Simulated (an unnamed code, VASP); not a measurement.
# ZrPb2O2 (2 units of ZrO2 (111) on Pb(111)): VASP beside the unnamed code, part 2 of 2

Aim: how closely do two programs agree when they are given the same cell, functional and k mesh?

VASP 6.6.1 and the unnamed code.

So far: Starting point; the unnamed code: band structure, PBE with D3(BJ).

### 3. VASP: band structure, PBE with D3(BJ)

Level of this step: PBE with D3(BJ); plane waves and PAW (Pb, O, Zr_sv) (VASP).

The same cell, functional, mesh and smearing now go to VASP, with its own data sets and cutoff.

Lines of VASP's logs that name or quote its potential files are left out.

INCAR

```
SYSTEM = ZrPb2O2
PREC = Normal
ENCUT = 400
EDIFF = 1E-06
NELM = 120
ISMEAR = -1
SIGMA = 0.1
LREAL = .FALSE.
ALGO = Fast
GGA = PE
IVDW = 12
NBANDS = 56
LASPH = .TRUE.
LORBIT = 11
LWAVE = .FALSE.
LCHARG = .TRUE.
IDIPOL = 3
LDIPOL = .TRUE.
DIPOL = 0.5 0.5 0.556
LVHAR = .TRUE.
LVACPOTAV = .TRUE.
LELF = .TRUE.
NEDOS = 1500
```

POSCAR

```
ZrPb2O2
1.0
    3.5850313800      0.0000000000      0.0000000000
   -1.7925156900      3.1047282500      0.0000000000
    0.0000000000      0.0000000000     32.5824710400
Pb O Zr
4 4 2
Direct
    0.0000000000      0.0000000000      0.2595796709
    0.6666666700      0.3333333300      0.3437185679
    0.3333333300      0.6666666700      0.4310293944
    0.0000000000      0.0000000000      0.5125871744
    0.3333333333      0.6666666667      0.6002504153
    0.6666666633      0.3333333367      0.6477312861
    0.9999999933      0.0000000067      0.6896990511
    0.3333333333      0.6666666667      0.7374972212
    0.9999999933      0.0000000067      0.6245982111
    0.6666666633      0.3333333367      0.7128758102
```

KPOINTS

```
Automatic mesh
0
Gamma
12 12 1
0 0 0
```

KPOINTS_OPT

```
Line mode
14
Line-mode
Reciprocal
  0.00000000   0.00000000   0.00000000 GAMMA
  0.50000000   0.00000000   0.00000000 M

  0.50000000   0.00000000   0.00000000 M
  0.33333333   0.33333333   0.00000000 K

  0.33333333   0.33333333   0.00000000 K
  0.00000000   0.00000000   0.00000000 GAMMA
```

The projector-augmented-wave data sets are Pb, O and Zr_sv (PBE family, release 64).

Started as:

```
$ mpirun -np 4 vasp_std
```

Numbers of over 12 decimals in the logs are rounded to 6 here.

Output:

```text
[banner, memory and clock lines left out]
running    4 mpi-ranks, on    1 nodes
 distrk:  each k-point on    4 cores,    1 groups
 distr:  one band on    1 cores,    4 groups

 POSCAR found type information on POSCAR PbO Zr
 POSCAR found :  3 types and      10 ions
 LDA part: xc-table for (Slater+PW92), standard interpolation
 POSCAR, INCAR and KPOINTS ok, starting setup
 FFT: planning ... GRIDC
 FFT: planning ... GRID_SOFT
 FFT: planning ... GRID
 WAVECAR not read
 entering main loop
       N       E                     dE             d eps       ncg     rms          rms(c)
DAV:   1     0.484224224613E+03    0.48422E+03   -0.24163E+04  2352   0.780E+02
DAV:   2    -0.198962537950E+02   -0.50412E+03   -0.47390E+03  2752   0.231E+02
DAV:   3    -0.804269283557E+02   -0.60531E+02   -0.59793E+02  2944   0.765E+01
DAV:   4    -0.832288347384E+02   -0.28019E+01   -0.27908E+01  3272   0.149E+01
DAV:   5    -0.833938547707E+02   -0.16502E+00   -0.16496E+00  3024   0.251E+00    0.337E+01
RMM:   6    -0.707791686792E+02    0.12615E+02   -0.34976E+01  2482   0.176E+01    0.144E+01
RMM:   7    -0.849143867398E+02   -0.14135E+02   -0.37424E+00  2928   0.553E+00    0.129E+01
RMM:   8    -0.965172715684E+02   -0.11603E+02   -0.46348E+00  3318   0.382E+00    0.341E+01
RMM:   9    -0.736317717425E+02    0.22885E+02   -0.21683E+00  2894   0.393E+00    0.112E+01
RMM:  10    -0.728050103945E+02    0.82676E+00   -0.27537E+00  2818   0.506E+00    0.920E+00
RMM:  11    -0.705461812885E+02    0.22588E+01   -0.23374E+00  2935   0.480E+00    0.290E+00
RMM:  12    -0.704312438859E+02    0.11494E+00   -0.32195E-01  3283   0.157E+00    0.256E+00
RMM:  13    -0.703117663118E+02    0.11948E+00   -0.12874E-01  3639   0.918E-01    0.196E+00
RMM:  14    -0.701995447785E+02    0.11222E+00   -0.62279E-02  3458   0.673E-01    0.140E+00
RMM:  15    -0.701037449487E+02    0.95800E-01   -0.12946E-01  3494   0.100E+00    0.373E-01
RMM:  16    -0.701147402607E+02   -0.10995E-01   -0.25892E-02  3416   0.503E-01    0.521E-01
RMM:  17    -0.700997560939E+02    0.14984E-01   -0.19211E-02  3611   0.364E-01    0.234E-01
RMM:  18    -0.700928969166E+02    0.68592E-02   -0.13336E-02  3703   0.284E-01    0.179E-01
RMM:  19    -0.700908379354E+02    0.20590E-02   -0.47763E-03  4016   0.173E-01    0.147E-01
RMM:  20    -0.700895294562E+02    0.13085E-02   -0.20951E-03  4055   0.110E-01    0.154E-01
RMM:  21    -0.700866332865E+02    0.28962E-02   -0.11480E-03  3804   0.972E-02    0.106E-01
WARNING in EDDRMM: call to ZHEGV failed, returncode =   6  3      4
RMM:  22    -0.700859877772E+02    0.64551E-03   -0.58305E-04  4011   0.597E-02    0.995E-02
RMM:  23    -0.700826685977E+02    0.33192E-02   -0.65869E-04  3786   0.669E-02    0.747E-02
RMM:  24    -0.700811518388E+02    0.15168E-02   -0.38814E-04  3800   0.501E-02    0.621E-02
RMM:  25    -0.700797332670E+02    0.14186E-02   -0.47208E-04  3833   0.527E-02    0.374E-02
RMM:  26    -0.700791992424E+02    0.53402E-03   -0.26232E-04  3846   0.410E-02    0.291E-02
RMM:  27    -0.700790536748E+02    0.14557E-03   -0.12693E-04  3916   0.281E-02    0.241E-02
RMM:  28    -0.700790162239E+02    0.37451E-04   -0.64271E-05  3897   0.198E-02    0.244E-02
RMM:  29    -0.700790202939E+02   -0.40700E-05   -0.23859E-05  3708   0.134E-02    0.247E-02
RMM:  30    -0.700789299130E+02    0.90381E-04   -0.54725E-05  3771   0.182E-02    0.197E-02
RMM:  31    -0.700789222077E+02    0.77053E-05   -0.21025E-05  3692   0.132E-02    0.123E-02
RMM:  32    -0.700789202370E+02    0.19707E-05   -0.10582E-05  3442   0.919E-03    0.126E-02
RMM:  33    -0.700789256521E+02   -0.54151E-05   -0.68922E-06  3320   0.807E-03    0.174E-02
RMM:  34    -0.700789259122E+02   -0.26013E-06   -0.36755E-06  2816   0.660E-03
|                                                                             |
|           W    W    AA    RRRRR   N    N  II  N    N   GGGG   !!!           |
|           W    W   A  A   R    R  NN   N  II  NN   N  G    G  !!!           |
|           W    W  A    A  R    R  N N  N  II  N N  N  G       !!!           |
|           W WW W  AAAAAA  RRRRR   N  N N  II  N  N N  G  GGG   !            |
|           WW  WW  A    A  R   R   N   NN  II  N   NN  G    G                |
|           W    W  A    A  R    R  N    N  II  N    N   GGGG   !!!           |
|                                                                             |
|     Did not find any points to average over, which means that no vacuum     |
|     field-free region was found. Please increase the size of  your cell     |
|     in the dimension of the dipole correction to obtain accurate            |
|     workfunction values.                                                    |
|                                                                             |

   1 F= -.72672618E+02 E0= -.72634014E+02  d E =-.772074E-01
 Start KPOINTS_OPT (optional k-point list driver)
k-point batch [1-19\42]
       N       E                     dE             ncg
DAV:   1    -0.524658264142E+04   -0.26146E+05     2336
DAV:   2    -0.140973218716E+05   -0.88507E+04     2712
DAV:   3    -0.151772943743E+05   -0.10800E+04     2976
DAV:   4    -0.152433217076E+05   -0.66027E+02     3448
DAV:   5    -0.152457269315E+05   -0.24052E+01     2848
DAV:   6    -0.152457831915E+05   -0.56260E-01     3112
DAV:   7    -0.152457854925E+05   -0.23010E-02     2952
DAV:   8    -0.152457855392E+05   -0.46685E-04     3112
DAV:   9    -0.152457855406E+05   -0.14385E-05     2256
DAV:  10    -0.152457855407E+05   -0.74275E-07     1688
[...]
k-point batch [39-42\42]
       N       E                     dE             ncg
DAV:   1     0.229793704579E+05   -0.10736E+04      464
DAV:   2     0.208080207067E+05   -0.21713E+04      568
DAV:   3     0.205699897462E+05   -0.23803E+03      616
DAV:   4     0.205557408438E+05   -0.14249E+02      712
DAV:   5     0.205550841598E+05   -0.65668E+00      608
DAV:   6     0.205550715850E+05   -0.12575E-01      656
DAV:   7     0.205550710190E+05   -0.56596E-03      616
DAV:   8     0.205550710101E+05   -0.88743E-05      624
DAV:   9     0.205550710099E+05   -0.28009E-06      512
```

Parts of OUTCAR (step 3):

```text
ion  position               nearest neighbor table
   1  0.000  0.000  0.260-   2 3.44   2 3.44   2 3.44
   2  0.667  0.333  0.344-   1 3.44   1 3.44   1 3.44   3 3.52   3 3.52   3 3.52
   3  0.333  0.667  0.431-   4 3.37   4 3.37   4 3.37   2 3.52   2 3.52   2 3.52
   4  0.000  0.000  0.513-   3 3.37   3 3.37   3 3.37   9 3.65
   5  0.333  0.667  0.600-   9 2.22   9 2.22   9 2.22
   6  0.667  0.333  0.648-  10 2.12   9 2.20   9 2.20   9 2.20
   7  1.000  0.000  0.690-   9 2.12  10 2.20  10 2.20  10 2.20
   8  0.333  0.667  0.737-  10 2.22  10 2.22  10 2.22
   9  1.000  0.000  0.625-   7 2.12   6 2.20   6 2.20   6 2.20   5 2.22   5 2.22   5 2.22  10 3.54
                            10 3.54  10 3.54   4 3.65
  10  0.667  0.333  0.713-   6 2.12   7 2.20   7 2.20   7 2.20   8 2.22   8 2.22   8 2.22   9 3.54
                             9 3.54   9 3.54

  LATTYP: Found a hexagonal cell.
 ALAT       =     3.5850313800
 C/A-ratio  =     9.0884758281

 Subroutine GETGRP returns: Found  6 space group operations
 (whereof  6 operations were pure point group operations)

The static configuration has the point symmetry C_3v.

 Found     19 irreducible k-points:

   k-points           NKPTS =     19   k-points in BZ     NKDIM =     19   number of bands    NBANDS=     56

   dimension x,y,z NGX =    18 NGY =   18 NGZ =  160
   dimension x,y,z NGXF=    36 NGYF=   36 NGZF=  320

   ENCUT  =  400.0 eV  29.40 Ry    5.42 a.u.   5.85  5.85 53.13*2*pi/ulx,y,z

   NELECT =      64.0000    total number of electrons

 k-points in reciprocal lattice and weights: Automatic mesh
   0.00000000  0.00000000  0.00000000       0.007
   0.08333333  0.00000000  0.00000000       0.042
   0.16666667  0.00000000  0.00000000       0.042
   0.25000000  0.00000000  0.00000000       0.042
   0.33333333  0.00000000  0.00000000       0.042
   0.41666667  0.00000000  0.00000000       0.042
   0.50000000  0.00000000  0.00000000       0.021
   0.08333333  0.08333333  0.00000000       0.042
   0.16666667  0.08333333  0.00000000       0.083
[...]
0.33333333  0.25000000  0.00000000       0.083
   0.33333333  0.33333333  0.00000000       0.014

 dipolmoment           0.000000      0.000000      0.015466 electrons x Angstroem

 average (electrostatic) potential at core
       1 -46.2555       2 -46.1956       3 -46.1650       4 -46.2512       5 -74.3830
       6 -75.0418       7 -75.0248       8 -74.2546       9 -84.1745      10 -84.1973

 E-fermi :   1.4367

 k-point     1 :       0.0000    0.0000    0.0000
  band No.  band energies     occupation
    ...
     26      -2.0968      2.00000
     27      -1.6696      2.00000
     28      -1.6690      2.00000
     29      -1.4566      2.00000
     30       0.5202      1.99979
     31       2.5315      0.00004
     32       2.5315      0.00004
     33       2.9409      0.00000
     34       2.9410      0.00000
     35       3.0425      0.00000
    ...

 k-point     2 :       0.0833    0.0000    0.0000
  band No.  band energies     occupation
    ...
     26      -1.9928      2.00000
     27      -1.7143      2.00000
     28      -1.6366      2.00000
     29      -1.3275      2.00000
     30       0.6039      1.99952
     31       2.5488      0.00003
     32       2.5738      0.00002
     33       2.9816      0.00000
     34       3.0549      0.00000
     35       3.0986      0.00000
    ...

 k-point     3 :       0.1667    0.0000    0.0000
  band No.  band energies     occupation
    ...
     26      -1.8441      2.00000
     27      -1.7280      2.00000
     28      -1.6629      2.00000
     29      -1.0253      2.00000
     30       0.8068      1.99633
     31       2.6239      0.00001
     32       2.7317      0.00000
     33       2.7985      0.00000
     34       3.0908      0.00000
     35       3.2914      0.00000
    ...

 Edisp (eV)   -2.59369

  Total     -10.29947   -10.29947    -2.06089     0.00000     0.00000     0.00000
  in kB     -45.50139   -45.50139    -9.10468     0.00000     0.00000     0.00000
  external pressure =      -33.37 kB  Pullay stress =        0.00 kB

  energy-cutoff  :      400.00
  volume of cell :      362.66
      direct lattice vectors                 reciprocal lattice vectors
     3.585031380  0.000000000  0.000000000     0.278937586  0.161044690  0.000000000
    -1.792515690  3.104728250  0.000000000     0.000000000  0.322089381  0.000000000
     0.000000000  0.000000000 32.582471040     0.000000000  0.000000000  0.030691349

 POSITION                                       TOTAL-FORCE (eV/Angst)
 -----------------------------------------------------------------------------------
      0.00000      0.00000      8.45775        -0.000000     -0.000000     -0.009147
      1.79252      1.03491     11.19920        -0.000000     -0.000000     -0.027664
     -0.00000      2.06982     14.04400         0.000000     -0.000000     -0.021155
      0.00000      0.00000     16.70136         0.000000      0.000000     -0.011796
     -0.00000      2.06982     19.55764         0.000000     -0.000000      0.011407
      1.79252      1.03491     21.10469        -0.000000     -0.000000      0.017251
      3.58503      0.00000     22.47210         0.000000      0.000000      0.007665
     -0.00000      2.06982     24.02948        -0.000000     -0.000000      0.000952
      3.58503      0.00000     20.35095        -0.000000      0.000000      0.023143
      1.79252      1.03491     23.22726         0.000000     -0.000000      0.009343
 -----------------------------------------------------------------------------------
    total drift:                                0.000118     -0.000136     -0.008888

  FREE ENERGIE OF THE ION-ELECTRON SYSTEM (eV)
  ---------------------------------------------------
  free  energy   TOTEN  =       -72.6726175810 eV

  energy  without entropy=      -72.5954101863  energy(sigma->0) =      -72.63401388

 vacuum level on the upper side and lower side of the slab         5.608         5.329

 total charge
# of ion       s       p       d       tot
------------------------------------------
    1        1.728   1.254   0.049   3.031
    2        1.745   1.307   0.067   3.118
    3        1.742   1.333   0.071   3.147
    4        1.729   1.288   0.056   3.073
    5        1.589   3.457   0.000   5.047
    6        1.592   3.559   0.000   5.150
    7        1.592   3.558   0.000   5.150
    8        1.585   3.459   0.000   5.044
    9        2.167   6.038   1.313   9.518
   10        2.165   6.036   1.304   9.505
--------------------------------------------------
tot         17.635  31.288   2.860  51.783

[... 3 further parts left out ...]
```

The data set Pb keeps the semicore shell frozen, which is cheaper and a little less accurate.

### 4. Comparison

Known differences besides the PAW data sets themselves: the data sets hold 104 valence electrons in the unnamed code (default PAW (the set named soft_2) files) and 64 in VASP; the cutoff is 420 eV in the unnamed code and 400 eV in VASP (PREC = Normal). Total energies have different zeros and are not compared.

Compared:

| quantity | unnamed code | VASP | difference |
| --- | --- | --- | --- |
| work function, lower of the two faces (eV) | 3.92 | 3.89 | +0.03 |
| work function, higher of the two faces (eV) | 4.17 | 4.17 | -0.01 |

At this near-relaxed geometry the largest component of a force difference is 37 meV/Å. Levels from 3 eV below to 2 eV above the Fermi level differ by 6 meV r.m.s. and 19 meV at most; each VASP level is matched to the nearest of the unnamed code, which flatters the figure a little.

### 5. Outcome

```json
{
 "r.m.s. difference of levels near the Fermi level (band structure, PBE with D3(BJ))": "6.0 meV",
 "r.m.s. force difference (band structure, PBE with D3(BJ))": "12 meV/Å"
}
```

The r.m.s. force difference is 12 meV/Å (band structure, PBE with D3(BJ)), at about the 12 meV/Å picked in this series as the mark of a large difference. Differences of this kind measure data sets and numerical settings, not the functional's error against experiment.

[Lines on the potential files, build, host, timing and source positions are cut from VASP's logs without a mark.]

[Logs are printed without paths, hosts, clocks, repeated set-up lines and the standing remarks that a program may print on its own settings, such as how far it seeks lower states.]

[Hosts, paths, dates, database ids (printed as entryN), source tags and the programs' standing remarks are cut or masked in the printed files.]
